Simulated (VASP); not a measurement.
Computed with PBE GGA, VASP's PBE PAW potentials (set 64) (plane waves; VASP 6.6.1).

VASP ran on this input.

INCAR:
```
! general
SYSTEM  =BAs
PREC    =Accurate
ENCUT   =520   ! plane-wave cut-off (eV)
LREAL   =.False.   ! projection in real space or not
LASPH   =.True.

! electronic loop
EDIFF   =1E-8
NELM    =100
ALGO    =Normal
LMAXMIX =4   ! l cut-off of mixed one-centre charges

! smearing
ISMEAR  =0
SIGMA   =0.01   ! width (eV)

! functional
GGA     =PE   ! PBE

! output
LWAVE   =.False.
LCHARG  =.False.

! other
LEPSILON=.True.
```

### KPOINTS
```
Automatic mesh
0
Gamma
9 9 9
0 0 0
```

**POSCAR**
```
BAs
1.0
  0.0000000000   2.4554494521   2.4554494521
  2.4554494521   0.0000000000   2.4554494521
  2.4554494521   2.4554494521   0.0000000000
B As
1 1
Direct
  0.0000000000   0.0000000000   0.0000000000
  0.2500000000   0.2500000000   0.2500000000
```

POTCAR, in this order: B As (PBE.64 set). Program: vasp_std.

The resulting files:

OUTCAR:
```
 ion  position               nearest neighbor table
   1  0.000  0.000  0.000-   2 2.13   2 2.13   2 2.13   2 2.13
   2  0.250  0.250  0.250-   1 2.13   1 2.13   1 2.13   1 2.13
  LATTYP: Found a face centered cubic cell.
 ALAT       =     4.9108989042
 Subroutine PRICEL returns:
 Original cell was already a primitive cell.
 Subroutine GETGRP returns: Found 24 space group operations
The static configuration has the point symmetry T_d .
The dynamic configuration has the point symmetry T_d .
 Subroutine INISYM returns: Found 24 space group operations
 Subroutine IBZKPT returns following result:
 Found     35 irreducible k-points:

 Following reciprocal coordinates:
            Coordinates               Weight
  0.000000  0.000000  0.000000      1.000000
  0.111111  0.000000  0.000000      8.000000
  0.222222  0.000000  0.000000      8.000000
  0.333333  0.000000  0.000000      8.000000
  0.444444  0.000000  0.000000      8.000000
  0.111111  0.111111  0.000000      6.000000
  0.222222  0.111111  0.000000     24.000000
  0.333333  0.111111  0.000000     24.000000
  0.444444  0.111111  0.000000     24.000000
 -0.444444  0.111111  0.000000     24.000000
 -0.333333  0.111111  0.000000     24.000000
 -0.222222  0.111111  0.000000     24.000000
 -0.111111  0.111111  0.000000     12.000000
  0.222222  0.222222  0.000000      6.000000
  0.333333  0.222222  0.000000     24.000000
  0.444444  0.222222  0.000000     24.000000
 -0.444444  0.222222  0.000000     24.000000
 -0.333333  0.222222  0.000000     24.000000
 -0.222222  0.222222  0.000000     12.000000
  0.333333  0.333333  0.000000      6.000000
  0.444444  0.333333  0.000000     24.000000
 -0.444444  0.333333  0.000000     24.000000
 -0.333333  0.333333  0.000000     12.000000
  0.444444  0.444444  0.000000      6.000000
 -0.444444  0.444444  0.000000     12.000000
  0.333333  0.222222  0.111111     24.000000
  0.444444  0.222222  0.111111     48.000000
 -0.444444  0.222222  0.111111     48.000000
  0.444444  0.333333  0.111111     24.000000
 -0.444444  0.333333  0.111111     48.000000
 -0.333333  0.333333  0.111111     48.000000
 -0.222222  0.333333  0.111111     24.000000
 -0.444444  0.444444  0.111111     24.000000
 -0.333333  0.444444  0.111111     24.000000
 -0.333333  0.444444  0.222222     24.000000
 Subroutine IBZKPT_HF returns following result:
   k-points           NKPTS =     35   k-points in BZ     NKDIM =     35   number of bands    NBANDS=      8
   number of dos      NEDOS =    301   number of ions     NIONS =      2
   total plane-waves  NPLWV =  21952
   dimension x,y,z NGX =    28 NGY =   28 NGZ =   28
   dimension x,y,z NGXF=    56 NGYF=   56 NGZF=   56
   ions per type =               1   1
   PREC   = accura    normal or accurate (medium, high low for compatibility)
   ISTART =      0    job   : 0-new  1-cont  2-samecut
   ICHARG =      2    charge: 1-file 2-atom 10-const
   ISPIN  =      1    spin polarized calculation?
   LNONCOLLINEAR =      F non collinear calculations
   LSORBIT =      F    spin-orbit coupling
   INIWAV =      1    electr: 0-lowe 1-rand  2-diag
   ENCUT  =  520.0 eV  38.22 Ry    6.18 a.u.   6.46  6.46  6.46*2*pi/ulx,y,z
   NELM   =    100;   NELMIN=  2; NELMDL= -5     # of ELM steps
   EDIFF  = 0.1E-07   stopping-criterion for ELM
   LREAL  =      F    real-space projection
   NLSPLINE    = F    spline interpolate recip. space projectors
   LMAXMIX     =    4 max onsite mixed and CHGCAR
   VOSKOWN=      0    Vosko Wilk Nusair interpolation
   EDIFFG = 0.1E-06   stopping-criterion for IOM
   NSW    =      0    number of steps for IOM
   NBLOCK =      1;   KBLOCK =      1    inner block; outer block
...
```

**OUTCAR**
```


 HEAD OF MICROSCOPIC STATIC DIELECTRIC TENSOR (INDEPENDENT PARTICLE, excluding Hartree and local field effects)
 ------------------------------------------------------
          10.773645     0.000000     0.000000
           0.000000    10.773645     0.000000
           0.000000     0.000000    10.773645
 ------------------------------------------------------

 MACROSCOPIC STATIC DIELECTRIC TENSOR (including local field effects in DFT)
 ------------------------------------------------------
          10.450515     0.000000     0.000000
           0.000000    10.450515     0.000000
           0.000000     0.000000    10.450515
 ------------------------------------------------------

 PIEZOELECTRIC TENSOR (including local field effects)  for field in x, y, z        (e  Angst)
          XX          YY          ZZ          XY          YZ          ZX
  --------------------------------------------------------------------------------
  x    -0.00000     0.00000     0.00000     0.00000    -0.02925     0.00000
  y     0.00000     0.00000     0.00000     0.00000     0.00000    -0.02925
  z     0.00000     0.00000     0.00000    -0.02925     0.00000     0.00000

 PIEZOELECTRIC TENSOR (including local field effects)  for field in x, y, z        (C/m^2)
          XX          YY          ZZ          XY          YZ          ZX
  --------------------------------------------------------------------------------
  x    -0.00000     0.00000     0.00000     0.00000    -0.01583     0.00000
  y     0.00000     0.00000     0.00000     0.00000     0.00000    -0.01583
  z     0.00000     0.00000     0.00000    -0.01583     0.00000     0.00000

 BORN EFFECTIVE CHARGES (including local field effects) (in |e|, cummulative output)
 ---------------------------------------------------------------------------------
 ion    1
    1    -0.27944    -0.00000     0.00000
    2     0.00000    -0.27944     0.00000
    3     0.00000    -0.00000    -0.27944
 ion    2
    1     0.27944     0.00000    -0.00000
    2    -0.00000     0.27944    -0.00000
    3    -0.00000     0.00000     0.27944
```
(Selected blocks of OUTCAR.)

The compound is BAs in the zinc blende structure. This cell is one point of a volume scan, at 1.06 of the reference volume.
